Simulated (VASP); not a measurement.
## Tl: surface energy and work function by face

How do surface energy, work function and relaxation of Tl depend on the face?

Main program and level: VASP 6.6.1; PBEsol; plane waves and PAW (Tl).

## (1) The starting structure

The structure is hexagonal, space group P6_3/mmc (No. 194). Conventional cell: a = 3.460 Å, b = 3.460 Å, c = 5.533 Å, α = 90.00°, β = 90.00°, γ = 120.00°. Nearest to Tl lie 12 Tl at 3.41 to 3.46 Å.

As a file:

```cif
data_structure
_symmetry_space_group_name_H-M 'P6_3/mmc'
_symmetry_Int_Tables_number 194
_cell_length_a 3.4600
_cell_length_b 3.4600
_cell_length_c 5.5325
_cell_angle_alpha 90.000
_cell_angle_beta 90.000
_cell_angle_gamma 120.000
_cell_volume 57.36
loop_
_atom_site_label
_atom_site_type_symbol
_atom_site_symmetry_multiplicity
_atom_site_Wyckoff_symbol
_atom_site_fract_x
_atom_site_fract_y
_atom_site_fract_z
_atom_site_occupancy
Tl1 Tl 2 d 0.33333 0.66667 0.75000 1
```

## (2) The bulk reference, job relaxation, k-mesh 13×13×7

The bulk crystal is relaxed first, so that the slabs are cut at this functional's lattice.

INCAR

```
SYSTEM = Tl
PREC = Accurate
ENCUT = 420
EDIFF = 1E-06
NELM = 120
ISMEAR = 1
SIGMA = 0.15
LREAL = .FALSE.
ALGO = Normal
GGA = PS
NBANDS = 9
LORBIT = 11
LWAVE = .FALSE.
LCHARG = .FALSE.
KPAR = 4
IBRION = 2
NSW = 30
ISIF = 3
EDIFFG = -0.01
POTIM = 0.4
```

POSCAR

```
Tl
1.0
    3.4600000000      0.0000000000      0.0000000000
   -1.7300000000      2.9964478971      0.0000000000
    0.0000000000      0.0000000000      5.5325400000
Tl
2
Direct
    0.0000000000      0.0000000000      0.0000000000
    0.3333333333      0.6666666667      0.5000000000
```

KPOINTS

```
Automatic mesh
0
Gamma
13 13 7
0 0 0
```

PAW data sets: Tl (PBE family, release 64).

Command:

```
> mpirun -np 4 vasp_std
```

Log:

```text
[banner, memory and clock lines left out]
running    4 mpi-ranks, on    1 nodes
 distrk:  each k-point on    1 cores,    4 groups
 distr:  one band on    1 cores,    1 groups

 POSCAR found type information on POSCAR Tl
 POSCAR found :  1 types and       2 ions
|                                                                             |
|               ----> ADVICE to this user running VASP <----                  |
|                                                                             |
|     You enforced a specific xc type in the INCAR file but a different       |
|     [... a line on the potential file left out ...]
|     I HOPE YOU KNOW WHAT YOU ARE DOING!                                     |
|                                                                             |

 LDA part: xc-table for (Slater+PW92), standard interpolation
 POSCAR, INCAR and KPOINTS ok, starting setup
 FFT: planning ... GRIDC
 FFT: planning ... GRID_SOFT
 FFT: planning ... GRID
 WAVECAR not read
 entering main loop
       N       E                     dE             d eps       ncg     rms          rms(c)
DAV:   1     0.132223046770E+02    0.13222E+02   -0.16247E+03  1512   0.403E+02
DAV:   2    -0.468264884051E+01   -0.17905E+02   -0.17494E+02  2181   0.623E+01
DAV:   3    -0.532290581772E+01   -0.64026E+00   -0.63942E+00  2026   0.128E+01
DAV:   4    -0.532817009843E+01   -0.52643E-02   -0.52638E-02  1822   0.134E+00
DAV:   5    -0.532825118543E+01   -0.81087E-04   -0.81085E-04  1875   0.151E-01    0.594E-01
DAV:   6    -0.530755923524E+01    0.20692E-01   -0.46402E-03  1695   0.277E-01    0.359E-01
DAV:   7    -0.529512366504E+01    0.12436E-01   -0.12445E-02  1589   0.450E-01    0.328E-02
DAV:   8    -0.529527483904E+01   -0.15117E-03   -0.29598E-04  1887   0.978E-02    0.635E-03
DAV:   9    -0.529527109130E+01    0.37477E-05   -0.62515E-06  1866   0.137E-02    0.151E-03
DAV:  10    -0.529527534879E+01   -0.42575E-05   -0.16560E-06  1403   0.569E-03    0.711E-04
DAV:  11    -0.529527549670E+01   -0.14791E-06   -0.63335E-08   854   0.160E-03
   1 F= -.52952755E+01 E0= -.52952993E+01  d E =-.529528E+01
 curvature:   0.00 expect dE= 0.000E+00 dE for cont linesearch  0.000E+00
 trial: gam= 0.00000 g(F)=  0.142E-50 g(S)=  0.333E-02 ort = 0.000E+00 (trialstep = 0.100E+01)
 search vector abs. value=  0.333E-02
 bond charge predicted
       N       E                     dE             d eps       ncg     rms          rms(c)
DAV:   1    -0.529832886898E+01   -0.30535E-02   -0.44758E-02  1718   0.109E+00    0.704E-02
DAV:   2    -0.529824189529E+01    0.86974E-04   -0.77375E-04  1591   0.158E-01    0.451E-02
DAV:   3    -0.529812567746E+01    0.11622E-03   -0.17289E-04  1619   0.536E-02    0.349E-03
DAV:   4    -0.529812580639E+01   -0.12893E-06   -0.52870E-06  1802   0.128E-02
   2 F= -.52981258E+01 E0= -.52981438E+01  d E =-.285031E-02
[...]
3 F= -.52997159E+01 E0= -.52995759E+01  d E =-.444040E-02
[...]
4 F= -.52998149E+01 E0= -.52996171E+01  d E =-.453940E-02
[...]
5 F= -.53004977E+01 E0= -.53002200E+01  d E =-.682819E-03
 trial-energy change:   -0.000683  1 .order   -0.000689   -0.001117   -0.000262
 step:   1.7170(harm=  1.6916)  dis= 0.00000  next Energy=    -5.300540 (dE=-0.725E-03)
 bond charge predicted
       N       E                     dE             d eps       ncg     rms          rms(c)
DAV:   1    -0.530056112478E+01   -0.63884E-04   -0.23412E-03  1861   0.239E-01    0.175E-02
DAV:   2    -0.530055264929E+01    0.84755E-05   -0.51415E-05  1564   0.408E-02    0.112E-02
DAV:   3    -0.530054325512E+01    0.93942E-05   -0.17063E-05  1625   0.167E-02    0.121E-03
DAV:   4    -0.530054336471E+01   -0.10959E-06   -0.37699E-07   976   0.378E-03
   6 F= -.53005434E+01 E0= -.53002436E+01  d E =-.728469E-03
 curvature:  -1.07 expect dE=-0.365E-05 dE for cont linesearch -0.362E-07
 trial: gam=-0.03052 g(F)=  0.342E-49 g(S)=  0.342E-05 ort = 0.609E-05 (trialstep = 0.138E+01)
 search vector abs. value=  0.406E-05
 reached required accuracy - stopping structural energy minimisation
```

The job ended after 14 s (4 MPI ranks of AMD EPYC 9R45, shared host; peak memory 0.63 GiB).

Lines that name or quote the potential files are left out of all logs, and their timing lines are given in words.

OUTCAR, selected parts (step 2):

```text
ion  position               nearest neighbor table
   1  0.000  0.000  0.000-   2 3.41   2 3.41   2 3.41   2 3.41   2 3.41   2 3.41
   2  0.333  0.667  0.500-   1 3.41   1 3.41   1 3.41   1 3.41   1 3.41   1 3.41

  LATTYP: Found a hexagonal cell.
 ALAT       =     3.4600000000
 C/A-ratio  =     1.5990000000

 Subroutine GETGRP returns: Found 24 space group operations
 (whereof 12 operations were pure point group operations)

The static configuration has the point symmetry D_3h.
 The point group associated with its full space group is D_6h.

 Found     84 irreducible k-points:

   k-points           NKPTS =     84   k-points in BZ     NKDIM =     84   number of bands    NBANDS=      9

   dimension x,y,z NGX =    24 NGY =   24 NGZ =   40
   dimension x,y,z NGXF=    48 NGYF=   48 NGZF=   80

   ENCUT  =  420.0 eV  30.87 Ry    5.56 a.u.   5.78  5.78  9.24*2*pi/ulx,y,z

   NELECT =       6.0000    total number of electrons

 k-points in reciprocal lattice and weights: Automatic mesh
   0.00000000  0.00000000  0.00000000       0.001
   0.07692308 -0.00000000  0.00000000       0.005
   0.15384615 -0.00000000  0.00000000       0.005
   0.23076923 -0.00000000  0.00000000       0.005
   0.30769231 -0.00000000  0.00000000       0.005
   0.38461538 -0.00000000  0.00000000       0.005
   0.46153846  0.00000000  0.00000000       0.005
   0.07692308  0.07692308  0.00000000       0.005
   0.15384615  0.07692308  0.00000000       0.010
[...]
0.38461538  0.23076923  0.42857143       0.010
   0.30769231  0.30769231  0.42857143       0.010

 average (electrostatic) potential at core
       1 -40.5740       2 -40.5740

 E-fermi :   4.3915

 k-point     1 :       0.0000    0.0000    0.0000
  band No.  band energies     occupation
      1      -5.6554      2.00000
      2      -0.5084      2.00000
      3       1.6173      2.00000
      4      11.9326      0.00000
      5      11.9326      0.00000
      6      13.4192      0.00000
      7      13.4192      0.00000
      8      13.6036      0.00000
    ...

 k-point     2 :       0.0769   -0.0000    0.0000
  band No.  band energies     occupation
      1      -5.5472      2.00000
      2      -0.4299      2.00000
      3       1.7582      2.00000
      4      10.6550      0.00000
      5      11.4049      0.00000
      6      12.7076      0.00000
      7      13.9146      0.00000
      8      14.3590      0.00000
    ...

 k-point     3 :       0.1538   -0.0000    0.0000
  band No.  band energies     occupation
      1      -5.2216      2.00000
      2      -0.1967      2.00000
      3       2.1734      2.00000
      4       8.6289      0.00000
      5      10.5137      0.00000
      6      11.7550      0.00000
      7      13.3420      0.00000
      8      13.6017      0.00000
    ...

  Total        0.0034822      0.0034822      0.0123675      0.0000000     -0.0000000     -0.0000000
  in kB        0.0978320      0.0978320      0.3474607      0.0000000     -0.0000000     -0.0000000
  external PRESSURE =       0.1810416 kB  Pullay stress =       0.0000000 kB

  energy-cutoff  :      420.00
  volume of cell :       57.03
      direct lattice vectors                 reciprocal lattice vectors
     3.487873229  0.000000000  0.000000000     0.286707668  0.165530749  0.000000000
    -1.743936615  3.020586822 -0.000000000     0.000000000  0.331061499 -0.000000000
    -0.000000000  0.000000000  5.412975863    -0.000000000  0.000000000  0.184741263

 POSITION                                       TOTAL-FORCE (eV/Angst)
 -----------------------------------------------------------------------------------
     -0.00000      0.00000      5.41298        -0.000000      0.000000      0.000000
     -0.00000      2.01372      2.70649         0.000000     -0.000000     -0.000000
 -----------------------------------------------------------------------------------
    total drift:                                0.000000     -0.000000     -0.000000

  FREE ENERGIE OF THE ION-ELECTRON SYSTEM (eV)
  ---------------------------------------------------
  free  energy   TOTEN  =        -5.3005433647 eV

  energy  without entropy=       -5.2996439283  energy(sigma->0) =       -5.30024355

 reached required accuracy - stopping structural energy minimisation

 total charge
# of ion       s       p       d       tot
------------------------------------------
    1        1.633   0.702   0.073   2.407
    2        1.633   0.702   0.073   2.407
--------------------------------------------------
tot          3.265   1.405   0.145   4.815

[... 3 further parts left out ...]
```

CONTCAR:

```
Tl
   1.00000000000000
     3.4878732294366723    0.0000000000000000    0.0000000000000000
    -1.7439366147183362    3.0205868218778127   -0.0000000000000000
    -0.0000000000000000    0.0000000000000000    5.4129758633736893
  Tl
     2
Direct
     0.0000000000000000    0.0000000000000000    1.0000000000000000
     0.3333333332999970    0.6666666667000030    0.5000000000000000
```

The PAW data sets were made with PBE, which is usual practice but a small mismatch for other functionals. The data set Tl keeps the semicore shell frozen, which is cheaper and a little less accurate. The run keeps the 24 symmetry operations of its start, so it cannot find a distortion of lower symmetry.

Relaxation path:

```tsv
step	energy less that of the first step (eV)	largest force (eV/Å)	pressure (GPa)	volume (Å³)
1	0.0000	0.0000	-0.28	57.36
2	-0.0029	0.0000	-0.05	57.03
3	-0.0044	0.0000	0.23	56.66
4	-0.0045	0.0000	0.32	56.54
5	-0.0052	0.0000	0.09	56.91
6	-0.0053	0.0000	0.02	57.03
```

```tsv
conventional cell, symmetrised	before	after	change
a (Å)	3.460	3.488	+0.8 %
b (Å)	3.460	3.488	+0.8 %
c (Å)	5.533	5.413	-2.2 %
volume (Å³/atom)	28.68	28.51	-0.6 %
```

Final coordinates:

```xyz
2
Lattice="3.4879 0.0000 0.0000 -1.7439 3.0206 0.0000 0.0000 0.0000 5.4130" Properties=species:S:1:pos:R:3 pbc="T T T"
Tl    0.0000    0.0000    0.0000
Tl    0.0000    2.0137    2.7065
```

This step gave:

| Quantity | Value |
| --- | --- |
| electronic cycles | 31 |
| electrons | 6 |
| free energy (TOTEN) | -5.301 eV |
| energy at zero smearing | -5.300 eV |
| Fermi energy | 4.391 eV |
| metallic | yes |

The run ended after 6 ionic steps, 0.005 eV below its first step, once forces and stress met EDIFFG = -0.01.

Energy at zero smearing: -5.30024 eV.

## (3) The bulk reference, job self-consistent run, k-mesh 15×15×9

INCAR

```
SYSTEM = Tl
PREC = Normal
ENCUT = 320
EDIFF = 1E-06
NELM = 120
ISMEAR = 1
SIGMA = 0.15
LREAL = .FALSE.
ALGO = Fast
GGA = PS
NBANDS = 9
LORBIT = 11
LWAVE = .FALSE.
LCHARG = .FALSE.
KPAR = 4
```

POSCAR

```
Tl
1.0
    3.4878732294      0.0000000000      0.0000000000
   -1.7439366147      3.0205868219      0.0000000000
    0.0000000000      0.0000000000      5.4129758634
Tl
2
Direct
    0.0000000000      0.0000000000      0.0000000000
    0.3333333333      0.6666666667      0.5000000000
```

KPOINTS

```
Automatic mesh
0
Gamma
15 15 9
0 0 0
```

Command:

```
> mpirun -np 4 vasp_std
```

Log:

```text
[banner, memory and clock lines left out]
running    4 mpi-ranks, on    1 nodes
 distrk:  each k-point on    1 cores,    4 groups
 distr:  one band on    1 cores,    1 groups

 POSCAR found type information on POSCAR Tl
 POSCAR found :  1 types and       2 ions
 [... a notice as in an earlier step ...]

 LDA part: xc-table for (Slater+PW92), standard interpolation
 POSCAR, INCAR and KPOINTS ok, starting setup
 FFT: planning ... GRIDC
 FFT: planning ... GRID_SOFT
 FFT: planning ... GRID
 WAVECAR not read
 entering main loop
       N       E                     dE             d eps       ncg     rms          rms(c)
DAV:   1     0.104603270357E+02    0.10460E+02   -0.13032E+03  2430   0.314E+02
DAV:   2    -0.479981150145E+01   -0.15260E+02   -0.14989E+02  3478   0.558E+01
DAV:   3    -0.532019110419E+01   -0.52038E+00   -0.51686E+00  3203   0.117E+01
DAV:   4    -0.532506005666E+01   -0.48690E-02   -0.48684E-02  2923   0.125E+00
DAV:   5    -0.532514321478E+01   -0.83158E-04   -0.83158E-04  3035   0.147E-01    0.603E-01
RMM:   6    -0.530368958053E+01    0.21454E-01   -0.34712E-03  2509   0.278E-01    0.369E-01
RMM:   7    -0.529073639757E+01    0.12953E-01   -0.12871E-02  2571   0.537E-01    0.314E-02
RMM:   8    -0.529099621600E+01   -0.25982E-03   -0.10924E-03  2760   0.209E-01    0.172E-02
RMM:   9    -0.529098037823E+01    0.15838E-04   -0.16070E-04  2984   0.733E-02    0.591E-03
RMM:  10    -0.529100705533E+01   -0.26677E-04   -0.33332E-05  2978   0.385E-02    0.650E-03
RMM:  11    -0.529100706787E+01   -0.12542E-07   -0.37065E-06  2717   0.121E-02
   1 F= -.52910071E+01 E0= -.52912549E+01  d E =0.743548E-03
```

Elapsed: 2.8 s, on 4 MPI ranks; peak memory 0.48 GiB; 8.7 s of CPU time.

From OUTCAR (step 3):

```text
  LATTYP: Found a hexagonal cell.
 ALAT       =     3.4878732294
 C/A-ratio  =     1.5519416869

 Found    135 irreducible k-points:

   k-points           NKPTS =    135   k-points in BZ     NKDIM =    135   number of bands    NBANDS=      9

   dimension x,y,z NGX =    16 NGY =   16 NGZ =   24
   dimension x,y,z NGXF=    32 NGYF=   32 NGZF=   48

   ENCUT  =  320.0 eV  23.52 Ry    4.85 a.u.   5.09  5.09  7.90*2*pi/ulx,y,z

   NELECT =       6.0000    total number of electrons

 E-fermi :   4.4428

 k-point     1 :       0.0000    0.0000    0.0000
  band No.  band energies     occupation
      1      -5.6561      2.00000
      2      -0.5096      2.00000
      3       1.6164      2.00000
      4      11.9311      0.00000
      5      11.9311      0.00000
      6      13.4172      0.00000
      7      13.4172      0.00000
      8      13.6005      0.00000
    ...

 k-point     2 :       0.0667    0.0000    0.0000
  band No.  band energies     occupation
      1      -5.5749      2.00000
      2      -0.4506      2.00000
      3       1.7223      2.00000
      4      10.9011      0.00000
      5      11.5116      0.00000
      6      12.8214      0.00000
      7      13.8133      0.00000
      8      14.2272      0.00000
    ...

  Total       -0.1528154     -0.1528154      0.2701158      0.0000000      0.0000000      0.0000000
  in kB       -4.2932829     -4.2932829      7.5887890      0.0000000      0.0000000      0.0000000
  external PRESSURE =      -0.3325922 kB  Pullay stress =       0.0000000 kB

  energy-cutoff  :      320.00
  volume of cell :       57.03
      direct lattice vectors                 reciprocal lattice vectors
     3.487873229  0.000000000  0.000000000     0.286707668  0.165530749  0.000000000
    -1.743936615  3.020586822  0.000000000     0.000000000  0.331061499  0.000000000
     0.000000000  0.000000000  5.412975863     0.000000000  0.000000000  0.184741263

 POSITION                                       TOTAL-FORCE (eV/Angst)
 -----------------------------------------------------------------------------------
      0.00000      0.00000      0.00000        -0.000000      0.000000      0.000000
     -0.00000      2.01372      2.70649         0.000000     -0.000000      0.000000
 -----------------------------------------------------------------------------------
    total drift:                               -0.000000      0.000000     -0.000000

  FREE ENERGIE OF THE ION-ELECTRON SYSTEM (eV)
  ---------------------------------------------------
  free  energy   TOTEN  =        -5.2910070679 eV

  energy  without entropy=       -5.2917506159  energy(sigma->0) =       -5.29125492

 total charge
# of ion       s       p       d       tot
------------------------------------------
    1        1.631   0.703   0.073   2.407
    2        1.631   0.703   0.073   2.407
--------------------------------------------------
tot          3.261   1.406   0.147   4.814

[... 2 parts as in an earlier step ...]

[... 7 further parts left out ...]
```

This step gave:

```
electronic cycles       : 11
free energy (TOTEN)     : -5.291 eV
energy at zero smearing : -5.291 eV
Fermi energy            : 4.443 eV
```

Energy at zero smearing: -5.29125 eV.

The run ends at a pressure of -0.03 GPa.

(Continued in part 2 of 4.)

[Lines on the potential files, build, host, timing and source positions are cut from VASP's logs without a mark.]

[Logs are printed without paths, hosts, clocks, repeated set-up lines and the standing remarks that a program may print on its own settings, such as how far it seeks lower states.]

[Hosts, paths, dates, database ids (printed as entryN), source tags and the programs' standing remarks are cut or masked in the printed files.]

[Runs that stopped without an error message from VASP are left out.]

[In band tables of VASP the shares of atoms and orbitals are scaled to a sum of 1 inside the atoms' spheres.]
